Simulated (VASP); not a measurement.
Output of a VASP run:

File OSZICAR:
```
       N       E                     dE             d eps       ncg     rms          rms(c)
DAV:   1     0.851273972254E+02    0.85127E+02   -0.92292E+03  1480   0.115E+03
DAV:   2    -0.386705821312E+02   -0.12380E+03   -0.12006E+03  1631   0.330E+02
DAV:   3    -0.409820615510E+02   -0.23115E+01   -0.22851E+01  1789   0.457E+01
DAV:   4    -0.410064450986E+02   -0.24384E-01   -0.24369E-01  1817   0.451E+00
DAV:   5    -0.410070747733E+02   -0.62967E-03   -0.62966E-03  2002   0.526E-01    0.202E+01
DAV:   6    -0.354630958594E+02    0.55440E+01   -0.72873E+00  1466   0.348E+01    0.407E+00
DAV:   7    -0.354596253020E+02    0.34706E-02   -0.95577E-01  1466   0.117E+01    0.395E+00
DAV:   8    -0.354739591238E+02   -0.14334E-01   -0.36656E-02  1526   0.252E+00    0.128E+00
DAV:   9    -0.354821710981E+02   -0.82120E-02   -0.41099E-02  1616   0.227E+00    0.480E-01
DAV:  10    -0.354819520612E+02    0.21904E-03   -0.31215E-03  1691   0.660E-01    0.204E-01
DAV:  11    -0.354818759944E+02    0.76067E-04   -0.57788E-04  1746   0.288E-01    0.285E-02
DAV:  12    -0.354819243728E+02   -0.48378E-04   -0.18770E-04  1516   0.188E-01    0.301E-02
DAV:  13    -0.354820397686E+02   -0.11540E-03   -0.59011E-05  1596   0.104E-01    0.128E-02
DAV:  14    -0.354820391619E+02    0.60667E-06   -0.47730E-06  1766   0.258E-02
   1 F= -.35482039E+02 E0= -.35482096E+02  d E =-.354820E+02
```

File OUTCAR:
```
------------------------ aborting loop because EDIFF is reached ----------------------------------------
  FORCE on cell =-STRESS in cart. coord.  units (eV):
  Direction    XX          YY          ZZ          XY          YZ          ZX
  --------------------------------------------------------------------------------------
  Total       -0.0134982     -0.0134982     -0.0134982     -0.0000000      0.0000000     -0.0000000
  in kB       -0.8730226     -0.8730226     -0.8730226     -0.0000000      0.0000000     -0.0000000
  external PRESSURE =      -0.8730226 kB  Pullay stress =       0.0000000 kB
  volume of cell :       24.77
      direct lattice vectors                 reciprocal lattice vectors
     2.915104281  0.000000000  0.000000000     0.343040901  0.000000000  0.000000000
     0.000000000  2.915104281  0.000000000     0.000000000  0.343040901  0.000000000
     0.000000000  0.000000000  2.915104281     0.000000000  0.000000000  0.343040901
 POSITION                                       TOTAL-FORCE (eV/Angst)
 -----------------------------------------------------------------------------------
      0.00000      0.00000      0.00000         0.000000      0.000000      0.000000
      1.45755      1.45755      1.45755         0.000000      0.000000      0.000000
 -----------------------------------------------------------------------------------
    total drift:                               -0.000000      0.000000     -0.000000
  FREE ENERGIE OF THE ION-ELECTRON SYSTEM (eV)
  ---------------------------------------------------
  free  energy   TOTEN  =       -35.4820391619 eV

  energy  without entropy=      -35.4822096556  energy(sigma->0) =      -35.48209599

 reached required accuracy - stopping structural energy minimisation
```
(Selected blocks of OUTCAR.)

File POSCAR:
```
SiRu
1
    2.9151042807    -0.0000000000    -0.0000000000
   -0.0000000000     2.9151042807    -0.0000000000
    0.0000000000     0.0000000000     2.9151042807
Ru Si
1 1
Direct
  0.0000000000   0.0000000000   0.0000000000
  0.5000000000   0.5000000000   0.5000000000
```

**Question.** Write an INCAR and KPOINTS that could have produced this output.

**Answer.** One answer among several that fit: the input of the run itself, r2SCAN meta-GGA, plane waves, VASP's PBE PAW potentials (set 64).

INCAR:
```
SYSTEM = SiRu
PREC = Accurate; ENCUT = 400; LREAL = .FALSE.
LASPH = .TRUE.
EDIFF = 1E-6; NELM = 100; ALGO = Normal
LMAXMIX = 4; LMIXTAU = .TRUE.
ISMEAR = 1; SIGMA = 0.1
METAGGA = R2SCAN
IBRION = 2; NSW = 60; ISIF = 3
EDIFFG = -0.01
LWAVE = .FALSE.; LCHARG = .FALSE.
```

**KPOINTS**
```
Automatic mesh
0
Gamma
11 11 11
0 0 0
```

POTCAR, in this order: Ru_pv Si (PBE.64 set). Program: vasp_std.

The structure was generated: SiRu was put into the CsCl type (Pm-3m), which need not be its known phase. It was relaxed first, which changed the volume by -7 %. The start is the result of an earlier pass.
